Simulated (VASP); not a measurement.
Level of theory: PBE GGA, VASP's PBE PAW potentials (set 64) (plane waves; VASP).

The input files of a VASP run:

**INCAR**
```
LREAL=.FALSE.
PREC=Accurate
ALGO=Normal
SIGMA=0.1   ! width (eV)
LASPH=.TRUE.
NELM=100   ! most electronic steps
SYSTEM=AlB2
GGA=PE   ! PBE
LWAVE=.FALSE.
LCHARG=.FALSE.
EDIFF=1E-6   ! SCF stop (eV)
ISIF=2   ! forces and stress, cell fixed
ISMEAR=1   ! Methfessel-Paxton
ENCUT=520   ! plane-wave cut-off (eV)
```

### POSCAR
```
AlB2
1
    1.5050000000    -2.6067360000     0.0000000000
    1.5050000000     2.6067360000     0.0000000000
    0.0000000000     0.0000000000     3.2600000000
Al B
1 2
Direct
  0.0000000000   0.0000000000   0.0000000000
  0.3333330000   0.6666670000   0.5000000000
  0.6666670000   0.3333330000   0.5000000000
```

KPOINTS:
```
Automatic mesh
0
Gamma
9 9 7
0 0 0
```

POTCAR, in this order: Al B (PBE.64 set). Program: vasp_std.

What VASP printed:

OSZICAR:
```
       N       E                     dE             d eps       ncg     rms          rms(c)
DAV:   1     0.784763137940E+01    0.78476E+01   -0.39881E+03   784   0.875E+02
DAV:   2    -0.184305917603E+02   -0.26278E+02   -0.24998E+02  1088   0.126E+02
DAV:   3    -0.188166319378E+02   -0.38604E+00   -0.36506E+00  1032   0.172E+01
DAV:   4    -0.188182649527E+02   -0.16330E-02   -0.16378E-02  1160   0.777E-01
DAV:   5    -0.188182668639E+02   -0.19112E-05   -0.19112E-05  1104   0.187E-02    0.549E+00
DAV:   6    -0.174669826249E+02    0.13513E+01   -0.29308E+00   880   0.101E+01    0.259E+00
DAV:   7    -0.172676219078E+02    0.19936E+00   -0.10399E+00  1024   0.600E+00    0.897E-01
DAV:   8    -0.172666269151E+02    0.99499E-03   -0.52684E-02   880   0.185E+00    0.350E-01
DAV:   9    -0.172635713713E+02    0.30555E-02   -0.14568E-02   896   0.715E-01    0.641E-02
DAV:  10    -0.172635824821E+02   -0.11111E-04   -0.19105E-04  1080   0.145E-01    0.418E-02
DAV:  11    -0.172635771750E+02    0.53071E-05   -0.30607E-05   960   0.371E-02    0.343E-03
DAV:  12    -0.172635770567E+02    0.11824E-06   -0.54030E-07   744   0.716E-03
   1 F= -.17263577E+02 E0= -.17263328E+02  d E =-.746748E-03
```

**OUTCAR**
```
------------------------ aborting loop because EDIFF is reached ----------------------------------------
  FORCE on cell =-STRESS in cart. coord.  units (eV):
  Direction    XX          YY          ZZ          XY          YZ          ZX
  --------------------------------------------------------------------------------------
  Total        0.0497089      0.0497089      0.2457333      0.0000000      0.0000000      0.0000000
  in kB        3.1136041      3.1136030     15.3919406      0.0000000      0.0000000      0.0000000
  external PRESSURE =       7.2063826 kB  Pullay stress =       0.0000000 kB
  volume of cell :       25.58
      direct lattice vectors                 reciprocal lattice vectors
     1.505000000 -2.606736000  0.000000000     0.332225914 -0.191810755  0.000000000
     1.505000000  2.606736000  0.000000000     0.332225914  0.191810755  0.000000000
     0.000000000  0.000000000  3.260000000     0.000000000  0.000000000  0.306748466
 POSITION                                       TOTAL-FORCE (eV/Angst)
 -----------------------------------------------------------------------------------
      0.00000      0.00000      0.00000         0.000000      0.000000      0.000000
      1.50500      0.86891      1.63000         0.000000     -0.000000      0.000000
      1.50500     -0.86891      1.63000        -0.000000      0.000000      0.000000
 -----------------------------------------------------------------------------------
    total drift:                                0.000000     -0.000000      0.000000
  FREE ENERGIE OF THE ION-ELECTRON SYSTEM (eV)
  ---------------------------------------------------
  free  energy   TOTEN  =       -17.2635770567 eV

  energy  without entropy=      -17.2628303088  energy(sigma->0) =      -17.26332814
```
(Selected blocks of OUTCAR.)

The compound is AlB2 in the AlB2 type structure. The cell was not relaxed at this level. The electron count is odd and the run is not spin-polarised, which forces a metal.
